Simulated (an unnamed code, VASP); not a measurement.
**Zr8Cl (Zr(0001)-(2x1)-Cl, fcc site) in two plane-wave programs**

Wanted: the spread between two codes on one cell, functional and k mesh. Of the first pair: The structure shown is the start of the unnamed-code relaxation below; VASP solves that cell, so the two are compared at the walk's first step.

Program: the unnamed code. Level of theory: plane waves, with VASP 6.6.1 beside it; PBE. Results are calculated unless marked as measured.

### 1. The starting structure

The cell holds 9 atoms: 8 Zr and 1 Cl. Cell: a = 6.460 Å, b = 3.230 Å, c = 26.840 Å, α = 90.0°, β = 90.0°, γ = 60.0°. Vacuum lies along c.

### 2. The unnamed code: relaxation, PBE

The unnamed code runs on its default PAW (the set named soft_2) files.

The two programs are compared at the cell with which this relaxation starts, whose forces are those of its first step.

input.yaml reads:

```yaml
crystal:
  lattice:
    - [6.46, 0.0, 0.0]
    - [1.615, 2.7972620542, 0.0]
    - [0.0, 0.0, 26.8399197407]
  atoms:
    - { symbol: Zr, position: [0.33333333, 0.66666667, 0.3166924522] }
    - { symbol: Zr, position: [0.83333333, 0.66666667, 0.3166924522] }
    - { symbol: Zr, position: [0.0, 0.0, 0.4125457567] }
    - { symbol: Zr, position: [0.5, 0.0, 0.4125457567] }
    - { symbol: Zr, position: [0.33333333, 0.66666667, 0.5083990612] }
    - { symbol: Zr, position: [0.83333333, 0.66666667, 0.5083990612] }
    - { symbol: Zr, position: [0.0, 0.0, 0.6042523658] }
    - { symbol: Zr, position: [0.5, 0.0, 0.6042523658] }
    - { symbol: Cl, position: [0.1666666667, 0.3333333333, 0.6833075478] }
kpoints:
  mp_grid: { grid: [5, 10, 1] }
hamiltonian:
  xc: pbe
scf:
  occupations: { method: fermi_dirac, width: 0.1 }
  convergence: { dr2_threshold: 1.0e-08 }
efield:
  axis: 3
  dipole_correction: true
  ramp_position: 0.97
  ramp_width: 0.06
relax:
  f_tol: 0.015
  max_steps: 90
  constraints: [{ sites: [0, 1, 2, 3] }]
output:
  write_potential: true
  write_density: true
  volumetric_format: npy
```

On the command line:

```bash
dft run input.yaml --threads 4 --pin off --max-ram 6144MiB --backend cpu --events-out ev --progress --plain --runs-dir out
```

Numbers of over 12 decimals in the logs are rounded to 6 here.

Log:

```text
Engine: dft, aarch64-unknown-linux-gnu
Pseudopotentials: kind: paw
Pseudopotential: Zr, paw, valence charge 12, recommended cutoff 420 eV (normal), Zr.paw
Pseudopotential: Cl, paw, valence charge 7, recommended cutoff 420 eV (normal), Cl.paw
Functional definition: PBE
  parameter kappa = 0.804
  parameter beta = 0.066725
  exchange = pbe_x(kappa = kappa, mu = beta*pi^2/3)
  correlation = pbe_c(beta = beta)
Crystal: 9 atoms, lattice volume = 485.006 Å³
Basis set: ecut = 420 eV, 9537 PW (Γ), exchange–correlation on 90×48×360 points (8 copies of the dense FFT grid, shifted against one another)
Bands: 62, of which v1, the nominal top of the filled ones, is band 52 counted from 1 (51 counted from 0)
Symmetry: 2 space group operations
Space group: Pm (ITA 6), of the structure as read, at distance tolerance 7.9e-5 Å
k-points: 18 of 50 (time reversal used)
Non-local potential: Zr, projectors of the file, l = 0: 3, l = 1: 2, l = 2: 2, l = 3: 2
Non-local potential: Cl, projectors of the file, l = 0: 2, l = 1: 2, l = 2: 2
PAW form: soft (Blöchl's): semilocal exchange-correlation on the pseudo side does not see the compensation charge
PAW one-centre angular grid: Zr, 590 points (default); XC on 64 Gauss nodes
PAW one-centre angular grid: Cl, 110 points (default); XC on 64 Gauss nodes
Initial density: superposition of atomic densities (neutral atoms: chi_scale 0, normalization atom), corrected by the library's trained network
Initial wavefunctions: pseudopotential atomic-orbital guess
Functional: x = pbe(κ = 0.804, μ = 0.219515), c = pbe(β = 0.066725)
SCF iter   1: F=—  HF=-34549.952353 eV  |F-HF|=—  |Δ(HF+E_count)|=         —  Δρ=7.54e-3  dr2=7.57e0  ethr=1.77e-3  p=-0.058 e·Å  D=-2.18e-2 V/Å  ΔV_dip=0.58 eV  dr2_dipole=2.48e0  V_vac-E_F(+/−)=4.65/4.07 eV  ⟨swp⟩=9.2  Hψ=5080  notcnv=0
efield: sawtooth ramp at fractional position 0.9700 (set: `efield.ramp_position`, or a place that a band, a saddle search or an elastic batch's reference lends), width 0.0600; the density the first Hamiltonian is built on has a dipole p = -0.058 e·Å; the dipole correction subtracts the counter field D = -2.18e-2 V/Å, which shifts the + side's vacuum level by +0.58 eV against the − side's; the planar-averaged density in the ramp window peaks in size at 4.9e-5 e/Å³
preconditioner: auto → LDOS  [metal: Δε(μ)=0.021 eV  Ē_g=2.770 eV  σ=0.100 eV  W_gap=0.05  n_scr=62 (ndim 8)  ℏωp=10.3 eV  f_vac=0.513  D(μ)=12.68/eV (n_scr^D=66)  β→1.0]
SCF iter   2: F=—  HF=-34549.796137 eV  |F-HF|=—  |Δ(HF+E_count)|=   1.56e-1  Δρ=2.36e-3  dr2=1.64e-1  ethr=1.77e-3  p=-0.039 e·Å  D=-1.46e-2 V/Å  ΔV_dip=0.39 eV  dr2_dipole=2.30e-2  V_vac-E_F(+/−)=4.55/4.16 eV  ⟨swp⟩=2.4  Hψ=1357  notcnv=0
SCF iter   3: F=—  HF=-34549.794062 eV  |F-HF|=—  |Δ(HF+E_count)|=   2.08e-3  Δρ=5.83e-4  dr2=6.01e-3  ethr=1.59e-4  p=-0.034 e·Å  D=-1.29e-2 V/Å  ΔV_dip=0.35 eV  dr2_dipole=2.24e-4  V_vac-E_F(+/−)=4.52/4.18 eV  ⟨swp⟩=1.9  Hψ=1316  notcnv=0
SCF iter   4: F=—  HF=-34549.794431 eV  |F-HF|=—  |Δ(HF+E_count)|=   3.69e-4  Δρ=1.73e-4  dr2=4.62e-4  ethr=5.83e-6  p=-0.036 e·Å  D=-1.36e-2 V/Å  ΔV_dip=0.36 eV  dr2_dipole=7.46e-5  V_vac-E_F(+/−)=4.54/4.18 eV  ⟨swp⟩=2.2  Hψ=1613  notcnv=0
SCF iter   5: F=—  HF=-34549.794504 eV  |F-HF|=—  |Δ(HF+E_count)|=   7.20e-5  Δρ=7.97e-5  dr2=7.93e-5  ethr=4.49e-7  p=-0.035 e·Å  D=-1.32e-2 V/Å  ΔV_dip=0.35 eV  dr2_dipole=5.37e-6  V_vac-E_F(+/−)=4.53/4.18 eV  ⟨swp⟩=2.2  Hψ=1670  notcnv=0
SCF iter   6: F=—  HF=-34549.794506 eV  |F-HF|=—  |Δ(HF+E_count)|=   2.79e-6  Δρ=2.22e-5  dr2=9.06e-6  ethr=7.70e-8  p=-0.036 e·Å  D=-1.33e-2 V/Å  ΔV_dip=0.36 eV  dr2_dipole=1.54e-6  V_vac-E_F(+/−)=4.54/4.18 eV  ⟨swp⟩=2.3  Hψ=1576  notcnv=0
SCF iter   7: F=—  HF=-34549.794448 eV  |F-HF|=—  |Δ(HF+E_count)|=   5.82e-5  Δρ=9.62e-6  dr2=1.04e-6  ethr=8.80e-9  p=-0.035 e·Å  D=-1.32e-2 V/Å  ΔV_dip=0.35 eV  dr2_dipole=4.13e-8  V_vac-E_F(+/−)=4.53/4.18 eV  ⟨swp⟩=2.6  Hψ=1564  notcnv=0
SCF iter   8: F=—  HF=-34549.794448 eV  |F-HF|=—  |Δ(HF+E_count)|=   2.99e-7  Δρ=3.38e-6  dr2=4.59e-7  ethr=1.01e-9  p=-0.035 e·Å  D=-1.32e-2 V/Å  ΔV_dip=0.35 eV  dr2_dipole=9.26e-8  V_vac-E_F(+/−)=4.53/4.18 eV  ⟨swp⟩=2.3  Hψ=1655  notcnv=0
SCF iter   9: F=-34549.794448 eV  HF=-34549.794448 eV  |F-HF|=5.11e-9  |Δ(HF+E_count)|=   4.59e-8  Δρ=1.00e-6  dr2=9.98e-9  ethr=9.71e-12  p=-0.035 e·Å  D=-1.32e-2 V/Å  ΔV_dip=0.35 eV  dr2_dipole=8.54e-10  V_vac-E_F(+/−)=4.53/4.18 eV  ⟨swp⟩=9.3  Hψ=9269  notcnv=0
SCF 1 converged in 9 iterations: F = -34549.794448 eV  dr2 = 9.98e-9
  greatest PAW one-centre occupation: 0.996 electrons in one spin orbital (limit 2), on the Zr atom at site 1 (counted from 0), in its partial waves of l = 0
relax step   1: F+E_penalty+E_count = -34549.79444847 eV  Δ(F+E_penalty+E_count) = +0.000e0 eV  max|allowed force component| = 1.386e0 eV/Å  Δτ_max = 0.0000 Å  (9 SCF iters, accepted)
[...]
relax step   4: F+E_penalty+E_count = -34550.09743059 eV  Δ(F+E_penalty+E_count) = -3.172e-3 eV  max|allowed force component| = 5.051e-2 eV/Å  Δτ_max = 0.0332 Å  (8 SCF iters, accepted)
[...]
relax step   5: F+E_penalty+E_count = -34550.09785418 eV  Δ(F+E_penalty+E_count) = -4.236e-4 eV  max|allowed force component| = 1.168e-2 eV/Å  Δτ_max = 0.0125 Å  (7 SCF iters, accepted)
NSCF: frozen V_eff on 18 k-points
the search or the solves at the SCF's close seem to have found levels that the self-consistency loop had missed (the run counts 1). By its estimate they hold 4.19e-8 electrons. The energies and the density leave them out; if the run goes on with those levels, later outputs use occupations computed again with them
SCF converged after 7 iterations
Free energy (F): -34550.097854 eV
Harris-Foulkes:  -34550.097854 eV  (|F-HF|=5.09e-10)
Internal energy: -34549.697680 eV  (E = F + TS)
E sigma→0 (E₀):  -34549.897767 eV
Entropy (-TS):   -0.400174 eV (-44.464 meV/atom)
Fermi energy:    3.363035 eV
Dipole field:    D = 0.003172 V/Å  (p = 0.008503 e·Å, saw-weighted, corrected)
Work function:   Φ+ = 4.0895 eV   Φ− = 4.1747 eV
Levels:          The Fermi level and band energies are counted from a zero that moves with the ramp; work functions are not
--- Per-component energies (eV) ---
  E_band       = -1834.944136
  E_kinetic    = 2817.368345
  E_local      = -88712.159940  (includes V_loc(G=0)·N_el)
  E_nonlocal   = 674.349432
  E_hartree    = 42834.610773
  E_xc         = -1395.171183
  E_vxc        = -1642.441530  (∫ρ·V_xc dr)
  E_paw        = -24292.435887  (= ΣΔE_a)
  E_vpaw       = -641.495265  (= ΣTr[D̂ρ^β])
  E_aug_tail   = 0.000287  (compensation charges beyond the density's cutoff)
  E_efield     = 0.000013  (sawtooth field / dipole correction)
  E_vefield    = 0.214049  (∫n·V_field dr)
  E_ewald      = 33523.740481
  E_smearing   = -0.400174  (= −TS)
  E_closure    = 0.000000  (closes the sum)
  Σ components = -34550.097854   (vs F -34550.097854, Δ=0.00e0)
--- Forces (eV/Å), atoms counted from 1 ---
  atom   1  Zr     0.00413734    -0.00238870     0.48967471
  atom   2  Zr    -0.00128971     0.00074461     0.40650348
  atom   3  Zr     0.05173662    -0.02987015    -0.51425927
  atom   4  Zr    -0.05282622     0.03049923    -0.38282813
  atom   5  Zr    -0.00470219     0.00271481    -0.00227312
  atom   6  Zr     0.00193155    -0.00111518     0.00496100
  atom   7  Zr    -0.00509869     0.00294373    -0.01168051
  atom   8  Zr     0.00539126    -0.00311264     0.00079219
  atom   9  Cl     0.00071441    -0.00041246     0.00910533
  max |Σ_I F_I| component: 5.64e-6 eV/Å
--- Band table (eV; the first three rows and the last of 18) ---
  k-point 0: bands = [... 48 lower, 3.4106, 3.6620, 3.9094, 4.0220, 4.1692, 4.1748, 4.2240, 4.2356, ... 6 higher]
  k-point 1: bands = [... 48 lower, 3.3464, 3.5743, 3.6450, 3.6984, 3.8685, 3.9371, 4.1112, 4.2830, ... 6 higher]
  k-point 2: bands = [... 48 lower, 2.9488, 3.0541, 3.2077, 3.3443, 3.4239, 3.5752, 3.7233, 3.7959, ... 6 higher]
  k-point 17: bands = [... 48 lower, 2.7056, 2.7371, 2.9756, 3.0824, 3.2227, 3.5681, 3.7450, 3.9750, ... 6 higher]
--- Relaxed structure (5 steps of the walk, 5 accepted, 0 SCFs on fresh bases) ---
  F+E_penalty+E_count = -34550.09785418 eV   max|allowed force component| = 1.168e-2 eV/Å
  atoms:
    - { symbol: Zr, position: [0.333333, 0.66666667, 0.3166924522] }
    - { symbol: Zr, position: [0.833333, 0.666667, 0.3166924522] }
    - { symbol: Zr, position: [0.0, 0.0, 0.4125457567] }
    - { symbol: Zr, position: [0.500000, 0.0, 0.4125457567] }
    - { symbol: Zr, position: [0.329439, 0.670561, 0.514013] }
    - { symbol: Zr, position: [0.836473, 0.663527, 0.509397] }
    - { symbol: Zr, position: [-0.014260, 0.014260, 0.604612] }
    - { symbol: Zr, position: [0.514158, -0.014158, 0.603651] }
    - { symbol: Cl, position: [0.180575, 0.319425, 0.672102] }
```

It took 2.2 min on 4 threads of Arm Neoverse N1, shared host; peak memory 1.2 GiB.

Reading the cycles: dr2 is the Hartree energy of the density residual (eV), the measure of convergence; HF is the Harris–Foulkes estimate of the energy, which meets the free energy F at convergence.

### 3. VASP: single point, PBE, start cell, pair 1

The same cell, functional, mesh and smearing now go to VASP, with its own data sets.

Lines of VASP's logs that name or quote its potential files are left out.

INCAR reads:

```
SYSTEM = Zr8Cl
PREC = Accurate
ENCUT = 400
EDIFF = 1E-06
NELM = 120
ISMEAR = -1
SIGMA = 0.1
LREAL = .FALSE.
ALGO = Normal
GGA = PE
NBANDS = 63
LASPH = .TRUE.
LORBIT = 11
LWAVE = .FALSE.
LCHARG = .FALSE.
ISIF = 2
LDIPOL = .TRUE.
IDIPOL = 3
DIPOL = 0.5 0.5 0.485
LVHAR = .TRUE.
GGA_COMPAT = .FALSE.
NELMDL = -8
KPAR = 2
```

POSCAR reads:

```
Zr8Cl
1.0
    6.4600000000      0.0000000000      0.0000000000
    1.6150000000      2.7972620542      0.0000000000
    0.0000000000      0.0000000000     26.8399197407
Zr Cl
8 1
Direct
    0.3333333664      0.6666667181      0.3166924522
    0.8333333664      0.6666667181      0.3166924522
    0.0000000000      0.0000000845      0.4125457567
    0.5000000000      0.0000000845      0.4125457567
    0.3333333664      0.6666667181      0.5083990612
    0.8333333664      0.6666667181      0.5083990612
    0.0000000000      0.0000000845      0.6042523658
    0.5000000000      0.0000000845      0.6042523658
    0.1666666385      0.3333334460      0.6833075574
```

KPOINTS reads:

```
Automatic mesh
0
Gamma
5 10 1
0 0 0
```

The projector-augmented-wave data sets are Zr_sv and Cl (PBE family, release 64).

On the command line:

```bash
mpirun -np 2 vasp_std
```

Log:

```text
[banner, memory and clock lines left out]
running    2 mpi-ranks, on    1 nodes
 distrk:  each k-point on    1 cores,    2 groups
 distr:  one band on    1 cores,    1 groups

 POSCAR found type information on POSCAR ZrCl
 POSCAR found :  2 types and       9 ions
 LDA part: xc-table for (Slater+PW92), standard interpolation
 POSCAR, INCAR and KPOINTS ok, starting setup
 FFT: planning ... GRIDC
 FFT: planning ... GRID_SOFT
 FFT: planning ... GRID
 WAVECAR not read
 entering main loop
       N       E                     dE             d eps       ncg     rms          rms(c)
DAV:   1     0.882378438491E+03    0.88238E+03   -0.48201E+04  2908   0.119E+03
DAV:   2     0.252129573274E+02   -0.85717E+03   -0.83920E+03  2652   0.384E+02
DAV:   3    -0.608959683782E+02   -0.86109E+02   -0.84168E+02  3480   0.803E+01
DAV:   4    -0.738163972431E+02   -0.12920E+02   -0.12809E+02  3928   0.309E+01
DAV:   5    -0.756764241239E+02   -0.18600E+01   -0.18580E+01  3330   0.841E+00
DAV:   6    -0.757067385327E+02   -0.30314E-01   -0.30246E-01  3520   0.167E+00
DAV:   7    -0.757082657297E+02   -0.15272E-02   -0.15232E-02  3290   0.309E-01
DAV:   8    -0.757083442545E+02   -0.78525E-04   -0.78274E-04  2864   0.605E-02    0.282E+01
DAV:   9    -0.907723748047E+02   -0.15064E+02   -0.13331E+02  3321   0.311E+01    0.200E+01
DAV:  10    -0.147706264364E+03   -0.56934E+02   -0.89023E+02  3214   0.350E+01    0.284E+01
DAV:  11    -0.825818009948E+02    0.65124E+02   -0.27208E+02  3245   0.268E+01    0.174E+01
DAV:  12    -0.713975607636E+02    0.11184E+02   -0.92370E+01  3400   0.168E+01    0.858E+00
DAV:  13    -0.695821545671E+02    0.18154E+01   -0.17987E+01  3264   0.690E+00    0.473E+00
DAV:  14    -0.698461405375E+02   -0.26399E+00   -0.39769E+00  3248   0.448E+00    0.403E+00
[...]
DAV:  29    -0.696157516889E+02   -0.20440E-04   -0.15454E-05  2040   0.866E-03    0.462E-03
DAV:  30    -0.696157624507E+02   -0.10762E-04   -0.14076E-06  1724   0.422E-03    0.119E-03
DAV:  31    -0.696157693264E+02   -0.68757E-05   -0.59045E-07  1585   0.218E-03    0.103E-03
DAV:  32    -0.696157716271E+02   -0.23008E-05   -0.32094E-07  1537   0.156E-03    0.810E-04
DAV:  33    -0.696157752877E+02   -0.36605E-05   -0.25704E-07  1537   0.111E-03    0.608E-04
DAV:  34    -0.696157775061E+02   -0.22184E-05   -0.10102E-07  1473   0.769E-04    0.384E-04
DAV:  35    -0.696157792656E+02   -0.17595E-05   -0.66777E-08  1465   0.671E-04    0.329E-04
DAV:  36    -0.696157800717E+02   -0.80611E-06   -0.39197E-08  1449   0.462E-04
   1 F= -.69615780E+02 E0= -.69399438E+02  d E =-.432684E+00
```

Hardware: 2 MPI ranks of Intel Xeon 6975P-C (Granite Rapids), shared host.

From OUTCAR (step 3):

```text
ion  position               nearest neighbor table
   1  0.333  0.667  0.317-   4 3.18   4 3.18   3 3.18   2 3.23   2 3.23   2 3.23   2 3.23
   2  0.833  0.667  0.317-   3 3.18   3 3.18   4 3.18   1 3.23   1 3.23   1 3.23   1 3.23
   3  0.000  0.000  0.413-   2 3.18   6 3.18   2 3.18   6 3.18   1 3.18   5 3.18   4 3.23   4 3.23
                             4 3.23   4 3.23
   4  0.500  0.000  0.413-   1 3.18   5 3.18   1 3.18   5 3.18   2 3.18   6 3.18   3 3.23   3 3.23
                             3 3.23   3 3.23
   5  0.333  0.667  0.508-   4 3.18   4 3.18   8 3.18   8 3.18   3 3.18   7 3.18   6 3.23   6 3.23
                             6 3.23   6 3.23
   6  0.833  0.667  0.508-   3 3.18   3 3.18   7 3.18   7 3.18   4 3.18   8 3.18   5 3.23   5 3.23
                             5 3.23   5 3.23
   7  0.000  0.000  0.604-   9 2.82   9 2.82   6 3.18   6 3.18   5 3.18   8 3.23   8 3.23   8 3.23
                             8 3.23
   8  0.500  0.000  0.604-   9 2.82   5 3.18   5 3.18   6 3.18   7 3.23   7 3.23   7 3.23   7 3.23

  LATTYP: Found a simple orthorhombic cell.
 ALAT       =     3.2300000000
 B/A-ratio  =     1.7320508076
 C/A-ratio  =     8.3095726752

 Subroutine GETGRP returns: Found  2 space group operations
 (whereof  2 operations were pure point group operations)

The static configuration has the point symmetry C_1h.

 Found     18 irreducible k-points:

   k-points           NKPTS =     18   k-points in BZ     NKDIM =     18   number of bands    NBANDS=     63

   dimension x,y,z NGX =    42 NGY =   24 NGZ =  180
   dimension x,y,z NGXF=    84 NGYF=   48 NGZF=  360

   ENCUT  =  400.0 eV  29.40 Ry    5.42 a.u.  10.53  5.27 43.77*2*pi/ulx,y,z

   NELECT =     103.0000    total number of electrons

 k-points in reciprocal lattice and weights: Automatic mesh
   0.00000000  0.00000000  0.00000000       0.020
   0.20000000  0.00000000  0.00000000       0.040
   0.40000000 -0.00000000  0.00000000       0.040
   0.00000000  0.10000000  0.00000000       0.080
   0.40000000  0.10000000  0.00000000       0.080
  -0.40000000  0.10000000  0.00000000       0.040
   0.00000000  0.20000000  0.00000000       0.080
   0.20000000  0.20000000  0.00000000       0.040
  -0.40000000  0.20000000  0.00000000       0.080
[...]
0.20000000  0.50000000  0.00000000       0.040
   0.40000000  0.50000000  0.00000000       0.040

 dipolmoment           0.000000      0.000000      0.034262 electrons x Angstroem

 average (electrostatic) potential at core
       1 -82.6594       2 -82.6549       3 -82.2554       4 -82.2413       5 -82.2387
       6 -82.2298       7 -82.7847       8 -82.7460       9 -95.5405

 E-fermi :   1.2497

 k-point     1 :       0.0000    0.0000    0.0000
  band No.  band energies     occupation
    ...
     45      -0.2258      2.00000
     46       0.1304      1.99997
     47       0.4426      1.99938
     48       1.1619      1.41286
     49       1.2917      0.79336
     50       1.5271      0.11752
     51       1.8194      0.00669
     52       2.0160      0.00094
     53       2.0497      0.00067
     54       2.0527      0.00065
    ...

 k-point     2 :       0.2000    0.0000    0.0000
  band No.  band energies     occupation
    ...
     45      -0.1598      2.00000
     46       0.1991      1.99995
     47       0.5057      1.99883
     48       1.0431      1.77521
     49       1.3145      0.68708
     50       1.4211      0.30540
     51       1.5311      0.11319
     52       1.6430      0.03844
     53       1.7329      0.01582
     54       1.8321      0.00590
    ...

 k-point     3 :       0.4000   -0.0000    0.0000
  band No.  band energies     occupation
    ...
     49       0.8417      1.96675
     50       1.0261      1.80697
     51       1.1885      1.29696
     52       1.2483      1.00696
     53       1.3494      0.53902
     54       1.5326      0.11153
     55       1.6691      0.02974
     56       1.9808      0.00134
     57       2.0489      0.00068
     58       2.1547      0.00023
    ...

  Total       -3.2419167     -2.5494984     -5.4427336      0.5996518     -0.0672268      0.1164400
  in kB      -10.7094102     -8.4220623    -17.9796309      1.9809014     -0.2220782      0.3846502
  external PRESSURE =     -12.3703678 kB  Pullay stress =       0.0000000 kB

  energy-cutoff  :      400.00
  volume of cell :      485.01
      direct lattice vectors                 reciprocal lattice vectors
     6.460000000  0.000000000  0.000000000     0.154798762 -0.089373107  0.000000000
     1.615000000  2.797262054  0.000000000     0.000000000  0.357492427  0.000000000
     0.000000000  0.000000000 26.839919741     0.000000000  0.000000000  0.037257936

 POSITION                                       TOTAL-FORCE (eV/Angst)
 -----------------------------------------------------------------------------------
      3.23000      1.86484      8.50000         0.002042     -0.001179      0.378758
      6.46000      1.86484      8.50000        -0.001536      0.000887      0.377056
      0.00000      0.00000     11.07269         0.032557     -0.018797     -0.536277
      3.23000      0.00000     11.07269        -0.036975      0.021348     -0.581709
      3.23000      1.86484     13.64539        -0.012941      0.007471      0.526951
      6.46000      1.86484     13.64539         0.010875     -0.006279      0.291999
      0.00000      0.00000     16.21809        -0.244201      0.140989      0.819764
      3.23000      0.00000     16.21809         0.206597     -0.119279      0.104641
      1.61500      0.93242     18.33992         0.043582     -0.025162     -1.381182
 -----------------------------------------------------------------------------------
    total drift:                               -0.002094     -0.003603      0.000086

  FREE ENERGIE OF THE ION-ELECTRON SYSTEM (eV)
  ---------------------------------------------------
  free  energy   TOTEN  =       -69.6157800717 eV

  energy  without entropy=      -69.1830961217  energy(sigma->0) =      -69.39943810

 vacuum level on the upper side and lower side of the slab         5.773         5.430

 total charge
# of ion       s       p       d       tot
------------------------------------------
    1        2.237   5.931   1.611   9.779
    2        2.236   5.931   1.612   9.779
    3        2.232   5.959   1.629   9.820
    4        2.231   5.960   1.628   9.820
    5        2.230   5.963   1.621   9.814
    6        2.233   5.961   1.626   9.820
    7        2.207   5.953   1.596   9.756
    8        2.219   5.942   1.608   9.769
    9        1.603   3.485   0.000   5.089
--------------------------------------------------
tot         19.428  51.085  12.931  83.444

[... 3 further parts left out ...]
```

This run has no spin polarisation. Its electron count is odd, so without a moment it is a metal by construction.

[end of part 1 of 2]

[Lines on the potential files, build, host, timing and source positions are cut from VASP's logs without a mark.]

[Logs are printed without paths, hosts, clocks, repeated set-up lines and the standing remarks that a program may print on its own settings, such as how far it seeks lower states.]

[Hosts, paths, dates, database ids (printed as entryN), source tags and the programs' standing remarks are cut or masked in the printed files.]

[VASP runs that did not converge can be left out without a line of their own.]
